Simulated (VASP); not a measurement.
# TaMo2N2 (a cell with a defect) in VASP: single point with BLYP

Aim: the single point of TaMo2N2 (a cell with a defect) with BLYP.

Program: VASP 6.6.1. These are calculated values, not measurements. Logs are shortened: lines on timing, memory, paths and dates and some standing lists are left out, and cuts for length are marked.

## Step 1: Starting point

The cell holds a defect, 5 atoms: a = 3.034 Å, b = 3.047 Å, c = 7.709 Å, α = 89.70°, β = 90.64°, γ = 90.15°.

The cell was built by a generator and needn't be a form met in nature.

## Step 2: Single point, BLYP

The input, INCAR:

```
SYSTEM = TaMo2N2
AGGAC = 1.0
AGGAX = 1.0
ALDAC = 0.0
ALDAX = 1.0
ALGO = Fast
EDIFF = 1E-7
ENCUT = 520
GGA = B5
ISIF = 2
ISMEAR = -1
LASPH = .True.
LCHARG = .True.
LELF = .True.
LREAL = .False.
LVHAR = .True.
LWAVE = .False.
NBANDS = 32
NELM = 60
PREC = Accurate
SIGMA = 0.1099
```

The input, KPOINTS:

```
Automatic mesh
0
Gamma
  6 6 3
  0.5 0.5 0
```

The input, POSCAR:

```
TaMo2N2
1.0
    3.0336900000     -0.0038940000     -0.0170330000
   -0.0038940000      3.0467010000      0.0079800000
   -0.0431210000      0.0202020000      7.7086220000
Mo Ta N
2 1 2
Direct
    0.0371550000      0.4939770000      0.8987110000
    0.5274500000      0.0269270000      0.0901110000
    0.9229480000      0.4838150000      0.3227510000
    0.9715800000      0.4521520000      0.6156900000
    0.4752690000      0.9830690000      0.3536580000
```

Potentials or basis: VASP PAW PBE potentials, release 64 (Mo_sv, Ta_pv, N).

Started as:

```console
cat potpaw_PBE.64/Mo_sv/POTCAR potpaw_PBE.64/Ta_pv/POTCAR potpaw_PBE.64/N/POTCAR > POTCAR
mpirun -np 1 vasp_std > vasp.out
```

OUTCAR:

```text
SYSTEM = TaMo2N2
   EDIFF = 1E-7
   ENCUT = 520
   GGA = B5
   ISIF = 2
   ISMEAR = -1
   LASPH = .True.
   LREAL = .False.
   NELM = 60
   PREC = Accurate

 ion  position               nearest neighbor table
   1  0.037  0.494  0.899-   4 2.19   2 2.52   2 2.57   2 2.64   2 2.70   3 3.29
   2  0.527  0.027  0.090-   5 2.04   1 2.52   3 2.56   1 2.57   1 2.64   1 2.70   3 2.71   3 2.94
                             3 3.06
   3  0.923  0.484  0.323-   5 2.05   5 2.06   4 2.26   5 2.27   5 2.28   2 2.56   2 2.71   2 2.94
                             2 3.06   1 3.29
   4  0.972  0.452  0.616-   1 2.19   3 2.26
   5  0.475  0.983  0.354-   2 2.04   3 2.05   3 2.06   3 2.27   3 2.28

  LATTYP: Found a triclinic cell.
 ALAT       =     3.0467139392
 B/A-ratio  =     1.4093867182
 C/A-ratio  =     3.8150342093
 COS(alpha) =     0.0003768314
 COS(beta)  =     0.5290664334
 COS(gamma) =     0.7077082652

  Lattice vectors:

 A1 = (   0.0038940000,  -3.0467010000,  -0.0079800000)
 A2 = (  -3.0297960000,  -3.0428070000,   0.0090530000)
 A3 = (   6.1182890000,  -6.1213920000,  -7.7586480000)

Analysis of symmetry for initial positions (statically):
=====================================================================
 Subroutine PRICEL returns:
 Original cell was already a primitive cell.

 Routine SETGRP: Setting up the symmetry group for a
 triclinic supercell.

 Subroutine GETGRP returns: Found  1 space group operations
 (whereof  1 operations were pure point group operations)
 out of a pool of  2 trial point group operations.

The static configuration has the point symmetry C_1 .

Analysis of symmetry for dynamics (positions and initial velocities):
=====================================================================
 Subroutine PRICEL returns:
 Original cell was already a primitive cell.

 Routine SETGRP: Setting up the symmetry group for a
 triclinic supercell.

 Subroutine GETGRP returns: Found  1 space group operations
 (whereof  1 operations were pure point group operations)
 out of a pool of  2 trial point group operations.

The dynamic configuration has the point symmetry C_1 .

 Subroutine INISYM returns: Found  1 space group operations
 (whereof  1 operations are pure point group operations),
 and found     1 'primitive' translations

----------------------------------------------------------------------------------------

                                     Primitive cell

  volume of cell :      71.2460

  direct lattice vectors                    reciprocal lattice vectors
     3.033690000 -0.003894000 -0.017033000     0.329642452  0.000416490  0.001842884
    -0.003894000  3.046701000  0.007980000     0.000416490  0.328226652 -0.000857854
    -0.043121000  0.020202000  7.708622000     0.000727948 -0.000338861  0.129729832

  length of vectors
     3.033740316  3.046713939  7.708769077     0.329647867  0.328228037  0.129732317

  position of ions in fractional coordinates (direct lattice)
     0.037155000  0.493977000  0.898711000
     0.527450000  0.026927000  0.090111000
     0.922948000  0.483815000  0.322751000
     0.971580000  0.452152000  0.615690000
     0.475269000  0.983069000  0.353658000

  ion indices of the primitive-cell ions
   primitive index   ion index
                 1           1
                 2           2
                 3           3
                 4           4
                 5           5

----------------------------------------------------------------------------------------

 KPOINTS: Automatic mesh

Automatic generation of k-mesh.
 Grid dimensions read from file:
 generate k-points for:    6    6    3

 Generating k-lattice:

  Cartesian coordinates                     Fractional coordinates (reciprocal lattice)
     0.054940409  0.000069415  0.000307147     0.166666667 -0.000000000  0.000000000
     0.000069415  0.054704442 -0.000142976     0.000000000  0.166666667 -0.000000000
     0.000242649 -0.000112954  0.043243277     0.000000000  0.000000000  0.333333333

  Length of vectors
     0.054941311  0.054704673  0.043244106

  Shift w.r.t. Gamma in fractional coordinates (k-lattice)
     0.500000000  0.500000000  0.000000000

 Subroutine IBZKPT returns following result:
 ===========================================

 Found     54 irreducible k-points:

 Following reciprocal coordinates:
            Coordinates               Weight
  0.083333  0.083333 -0.000000      2.000000
  0.250000  0.083333 -0.000000      2.000000
  0.416667  0.083333 -0.000000      2.000000
 -0.416667  0.083333  0.000000      2.000000
 -0.250000  0.083333  0.000000      2.000000
 -0.083333  0.083333 -0.000000      2.000000
[... 16 lines left out ...]
 -0.250000  0.083333  0.333333      2.000000
 -0.083333  0.083333  0.333333      2.000000
 [... further k-points ...]
   k-points           NKPTS =     54   k-points in BZ     NKDIM =     54   number of bands    NBANDS=     32
   number of dos      NEDOS =    301   number of ions     NIONS =      5
   total plane-waves  NPLWV =  34560
   dimension x,y,z NGX =    24 NGY =   24 NGZ =   60
   dimension x,y,z NGXF=    48 NGYF=   48 NGZF=  120
   ions per type =               2   1   2
   NGX,Y,Z   is equivalent  to a cutoff of  13.15, 13.10, 12.94 a.u.
   NGXF,Y,Z  is equivalent  to a cutoff of  26.30, 26.19, 25.88 a.u.
 SYSTEM =  TaMo2N2
   PREC   = accura    normal or accurate (medium, high low for compatibility)
   ISTART =      0    job   : 0-new  1-cont  2-samecut
   ICHARG =      2    charge: 1-file 2-atom 10-const
   ISPIN  =      1    spin polarized calculation?
   LNONCOLLINEAR =      F non collinear calculations
   LSORBIT =      F    spin-orbit coupling
   LASPH  =      T    aspherical Exc in radial PAW
   ENCUT  =  520.0 eV  38.22 Ry    6.18 a.u.   5.64  5.66 14.33*2*pi/ulx,y,z
   NELM   =     60;   NELMIN=  2; NELMDL= -5     # of ELM steps
   EDIFF  = 0.1E-06   stopping-criterion for ELM
   LREAL  =      F    real-space projection
   EDIFFG = 0.1E-05   stopping-criterion for IOM
   NSW    =      0    number of steps for IOM
   IBRION =     -1    ionic relax: 0-MD 1-quasi-New 2-CG
   NFREE  =      0    steps in history (QN), initial steepest desc. (CG)
   ISIF   =      2    stress and relaxation
   ISYM   =      2    0-nonsym 1-usesym 2-fastsym
   POTIM  = 0.5000    time-step for ionic-motion
   TEBEG  =    0.0;   TEEND  =   0.0 temperature during run
   PSTRESS=    0.0 pullay stress
   NELECT =      49.0000    total number of electrons
   NUPDOWN=      -1.0000    fix difference up-down
   EMIN   =  10.00;   EMAX   =-10.00  energy-range for DOS
   EFERMI =   0.00;   METHOD = LEGACY
   ISMEAR =    -1;   SIGMA  =   0.11  broadening in eV -4-tet -1-fermi 0-gaus
   EFERMI_NEDOS =   21; number of points for ismear=-14 and -15
   IALGO  =     68    algorithm
   IMIX   =      4    mixing-type and parameters
     AMIX     =   0.40;   BMIX     =  1.00
     AMIX_MAG =   1.60;   BMIX_MAG =  1.00
  volume/ion in A,a.u.               =      14.25        96.16
  Fermi-wavevector in a.u.,A,eV,Ry     =   1.445063  2.730773 28.411772  2.088206
  Thomas-Fermi vector in A             =   2.563287
   LORBIT       =      0    0 simple, 1 ext, 2 COOP (PROOUT), +10 PAW based schemes
   GGA     = B5    functional components
   LHFCALC =     F    Hartree Fock is set to
   AEXX    =    0.0000 exact exchange contribution
   IVDW    =     0    specifies the selected vdW correction
   LEPSILON=     F    determine dielectric tensor
   LRPA    =     F    only Hartree local field effects (RPA)
 non-spin polarized calculation
 RMM-DIIS sequential band-by-band and
  energy-cutoff  :      520.00
  volume of cell :       71.25
 maximum number of plane-waves:      1929
   NGX = 11   NGY = 11   NGZ = 29

 number of electron      49.0000000 magnetization

 Free energy of the ion-electron system (eV)
  ---------------------------------------------------
  ext. energy  EPLUGINS =         0.00000000
  ---------------------------------------------------
  free energy    TOTEN  =       -44.01698108 eV

  energy without entropy =      -43.90822876  energy(sigma->0) =      -43.96260492

 E-fermi :   7.6059     XC(G=0): -11.3495

 val. band max:        7.6014506864   @ k =   0.4167   0.0833   0.3333
 cond. band min:       7.6065939694   @ k =   0.0833   0.2500   0.3333
 fundamental gap:      0.0051432830
 Fermi energy:         7.6058820747

 k-point     1 :       0.0833    0.0833   -0.0000
  band No.  band energies     occupation
      1     -53.0226      2.00000
      2     -52.5374      2.00000
      3     -27.6850      2.00000
      4     -27.3938      2.00000
      5     -27.2763      2.00000
      6     -27.1296      2.00000
[... 24 lines left out ...]
     31      10.9789      0.00000
     32      11.3400      0.00000

 k-point     2 :       0.2500    0.0833   -0.0000
  band No.  band energies     occupation
      1     -52.9742      2.00000
      2     -52.5574      2.00000
      3     -27.8037      2.00000
      4     -27.5332      2.00000
      5     -27.3465      2.00000
      6     -27.1863      2.00000
[... 24 lines left out ...]
     31      11.0553      0.00000
     32      11.3671      0.00000

 k-point     3 :       0.4167    0.0833   -0.0000
  band No.  band energies     occupation
      1     -52.9187      2.00000
      2     -52.5846      2.00000
      3     -27.9612      2.00000
      4     -27.7076      2.00000
      5     -27.4836      2.00000
      6     -27.0983      2.00000
[... 24 lines left out ...]
     31      11.3624      0.00000
     32      11.6273      0.00000

 k-point     4 :      -0.4167    0.0833    0.0000
  band No.  band energies     occupation
      1     -52.9189      2.00000
      2     -52.5844      2.00000
      3     -27.9597      2.00000
      4     -27.7081      2.00000
      5     -27.4861      2.00000
      6     -27.1053      2.00000
[... 654 lines left out ...]
     31      11.3730      0.00000
     32      11.8646      0.00000

 k-point    23 :      -0.2500    0.0833    0.3333
  band No.  band energies     occupation
      1     -52.9745      2.00000
      2     -52.5571      2.00000
      3     -27.7995      2.00000
      4     -27.5349      2.00000
      5     -27.3546      2.00000
      6     -27.1783      2.00000
[... 24 lines left out ...]
     31      11.2554      0.00000
     32      11.7488      0.00000

 k-point    24 :      -0.0833    0.0833    0.3333
  band No.  band energies     occupation
      1     -53.0227      2.00000
      2     -52.5372      2.00000
      3     -27.6838      2.00000
      4     -27.3970      2.00000
      5     -27.2751      2.00000
      6     -27.1241      2.00000
[... 24 lines left out ...]
     31      10.9589      0.00000
     32      11.3803      0.00000

 [... further k-points ...]

------------------------ aborting loop because EDIFF is reached ----------------------------------------

  FORCE on cell =-STRESS in cart. coord.  units (eV):
  Direction    XX          YY          ZZ          XY          YZ          ZX
  --------------------------------------------------------------------------------------
  -------------------------------------------------------------------------------------
  Total        8.6056465      9.3693265     -0.4875570      0.2332461      0.3953828      1.6330593
  in kB      193.5234579    210.6970654    -10.9641628      5.2452300      8.8913537     36.7241765
  external PRESSURE =     131.0854535 kB  Pullay stress =       0.0000000 kB

 VOLUME and BASIS-vectors are now :
 -----------------------------------------------------------------------------
  energy-cutoff  :      520.00
  volume of cell :       71.25
      direct lattice vectors                 reciprocal lattice vectors
     3.033690000 -0.003894000 -0.017033000     0.329642452  0.000416490  0.001842884
    -0.003894000  3.046701000  0.007980000     0.000416490  0.328226652 -0.000857854
    -0.043121000  0.020202000  7.708622000     0.000727948 -0.000338861  0.129729832

 POSITION                                       TOTAL-FORCE (eV/Angst)
 -----------------------------------------------------------------------------------
      0.07204      1.52301      6.93113        -0.404648      0.413982     -5.883190
      1.59613      0.08181      0.68586        -1.402697     -1.341109     -3.254862
      2.78414      1.47697      2.47611         3.334610      0.530281      5.099236
      2.91916      1.38623      4.73318         0.089564      0.331771      3.150444
      1.42274      3.00041      2.72597        -1.616830      0.065075      0.888373
 -----------------------------------------------------------------------------------
    total drift:                                0.000355      0.000037     -0.000147

  FREE ENERGIE OF THE ION-ELECTRON SYSTEM (eV)
  ---------------------------------------------------
  free  energy   TOTEN  =       -44.0169810787 eV

  energy  without entropy=      -43.9082287645  energy(sigma->0) =      -43.96260492
```

Wall time 3.5 min (1 thread of Intel Xeon Platinum 8488C (Sapphire Rapids), shared host); peak memory 0.26 GiB.

Results:

| Quantity | Value |
| --- | --- |
| Free energy | -44.0170 eV |
| Pressure | 13.1 GPa |
| Largest force | 6.116 eV/Å |
| Band gap on the k mesh | none (metal or under the smearing width) |

Forces in eV/Å, atoms in the order of the input:
```
Mo  -0.405  0.414 -5.883
Mo  -1.403 -1.341 -3.255
Ta   3.335  0.530  5.099
N    0.090  0.332  3.150
N   -1.617  0.065  0.888
```

Caveat: the PAW data sets were made with another functional, which shifts forces and pressure a little. The run has no spin-orbit coupling, so splittings on Ta are missing.
